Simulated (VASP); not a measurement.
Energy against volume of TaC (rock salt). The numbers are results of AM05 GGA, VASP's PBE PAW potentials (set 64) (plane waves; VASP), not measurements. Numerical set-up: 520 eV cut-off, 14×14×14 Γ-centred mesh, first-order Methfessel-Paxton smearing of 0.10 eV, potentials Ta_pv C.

```csv
V (Å³/atom),E (eV/atom)
10.253,-11.49884
10.580,-11.53501
10.907,-11.54625
11.234,-11.53620
```

Problem. Fit these four points and predict the energy of the run at 11.561 Å³/atom.

Solution. A cubic in V^(−2/3), the third-order Birch-Murnaghan form, passes through the four points with V0 = 10.91 Å³/atom and B0 = 347 GPa, and gives -11.5079 eV/atom there. The run gave -11.5079 eV/atom, -0.0 meV/atom from the fit; all five points give B0 = 347 GPa.

The compound is TaC in the rock salt structure. It was relaxed first.
